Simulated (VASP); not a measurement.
VASP runs on Mg3Cd (space group P6_3/mmc) share one base input (LDA (Ceperley-Alder, Perdew-Zunger), plane waves, VASP's LDA PAW potentials (set 64)) and change the settings named in each case.

**INCAR**
```
! general
SYSTEM   =  Mg3Cd
PREC     =  Accurate
ENCUT    =  300   ! plane-wave cut-off (eV)
LREAL    =  F   ! projection in real space or not
LASPH    =  T

! electronic loop
EDIFF    =  1E-6
NELM     =  100
ALGO     =  Normal
LMAXMIX  =  4

! smearing
ISMEAR   =  -1
SIGMA    =  0.136

! ions
ISIF     =  2   ! forces and stress, cell fixed

! output
LWAVE    =  F
LCHARG   =  F
```

### KPOINTS
```
Automatic mesh
0
gamma
4 4 5
0 0 0
```

### POSCAR
```
Mg3Cd
1.0
  6.3002600000   0.0000000000   0.0000000000
 -3.1501300000   5.4561850000   0.0000000000
  0.0000000000   0.0000000000   4.9469300000
Mg Cd
6 2
Cartesian
 -0.0000000000   1.8281493461   3.7101975000
  3.1501300000   3.6280356539   1.2367325000
  4.7170361633   0.9140746731   1.2367325000
 -1.5669061633   4.5421103269   3.7101975000
  1.5669061633   4.5421103269   3.7101975000
  1.5832238367   0.9140746731   1.2367325000
  3.1501331501   1.8187265146   3.7101975000
 -0.0000031501   3.6374584854   1.2367325000
```

POTCAR, in this order: Mg Cd (LDA.64 set). Program: vasp_std.

| change | E(σ→0) (eV/atom) | pressure (GPa) | −TS (eV) |
|---|---|---|---|
| base run | -1.8758 | -2.41 | -0.1377 |
| GGA = PS, POTCAR Mg Cd (PBE.64 set) | (withheld) | (withheld) | (withheld) |
| GGA_COMPAT = .FALSE., LNONCOLLINEAR = .TRUE., LSORBIT = .TRUE., MAGMOM = 0.0 0.0 0.0 0.0 0.0 0.0 0.0 0.0 0.0 0.0 0.0 0.0 0.0 0.0 0.0 0.0 0.0 0.0 0.0 0.0 0.0 0.0 0.0 0.0, program vasp_ncl | (withheld) | (withheld) | (withheld) |
| KPOINTS 3×3×3 Γ-centred mesh | -1.8163 | -2.21 | -0.2552 |

Q: Fill in the missing entries.

A: 
- GGA = PS, POTCAR Mg Cd (PBE.64 set), E(σ→0) (eV/atom): -1.6903
- GGA = PS, POTCAR Mg Cd (PBE.64 set), pressure (GPa): -0.15
- GGA = PS, POTCAR Mg Cd (PBE.64 set), −TS (eV): -0.1375
- GGA_COMPAT = .FALSE., LNONCOLLINEAR = .TRUE., LSORBIT = .TRUE., MAGMOM = 0.0 0.0 0.0 0.0 0.0 0.0 0.0 0.0 0.0 0.0 0.0 0.0 0.0 0.0 0.0 0.0 0.0 0.0 0.0 0.0 0.0 0.0 0.0 0.0, program vasp_ncl, E(σ→0) (eV/atom): -1.8843
- GGA_COMPAT = .FALSE., LNONCOLLINEAR = .TRUE., LSORBIT = .TRUE., MAGMOM = 0.0 0.0 0.0 0.0 0.0 0.0 0.0 0.0 0.0 0.0 0.0 0.0 0.0 0.0 0.0 0.0 0.0 0.0 0.0 0.0 0.0 0.0 0.0 0.0, program vasp_ncl, pressure (GPa): -2.45
- GGA_COMPAT = .FALSE., LNONCOLLINEAR = .TRUE., LSORBIT = .TRUE., MAGMOM = 0.0 0.0 0.0 0.0 0.0 0.0 0.0 0.0 0.0 0.0 0.0 0.0 0.0 0.0 0.0 0.0 0.0 0.0 0.0 0.0 0.0 0.0 0.0 0.0, program vasp_ncl, −TS (eV): -0.1377

Both k-meshes are coarse for this metal: the energy and −TS still change strongly between them, by more than spin-orbit coupling changes them at a fixed mesh, so the absolute values aren't converged in k-points. Energies of different potentials or functionals have different zeros. At this cut-off the stress carries a Pulay error, which pulls relaxed volumes low.

The structure comes from a computed database's Mg3Cd entry (P6_3/mmc); how it stands against other phases isn't given here. The cell was not relaxed at this level, and it may have been scaled. VASP warned that the highest band is occupied, so more bands are needed.
